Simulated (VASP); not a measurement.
## AgI (zinc blende): computed properties

Computed with r2SCAN meta-GGA, VASP's PBE PAW potentials (set 64) (plane waves; VASP 6.6.1).

```
Item                                                                            Result
---------------------------------------------  ---------------------------------------
space group                                                                F-43m (216)
cell                                           a = b = c = 6.563 Å, α = β = γ = 90.00°
volume per atom                                                         35.34 Å^3/atom
band gap (over mesh and band path)                                             1.79 eV
smallest direct gap (over mesh and band path)                                  1.79 eV
band-edge character                                                     direct, Γ to Γ
density                                                                     5.52 g/cm³
mean ε∞ (independent particles)                                                   4.79
```

```
AgI
1.0
    0.00000     3.28162     3.28162
    3.28162     0.00000     3.28162
    3.28162     3.28162     0.00000
Ag I
1 1
Direct
  0.00000   0.00000   0.00000
  0.25000   0.25000   0.25000
```

Unless said otherwise, spin-orbit coupling is left out, though it shifts the bands of the heavy elements here.

The compound is AgI in the zinc blende structure, whereas wurtzite is the usual form. It was relaxed first. Symmetry was kept, so distortions that lower it aren't found.
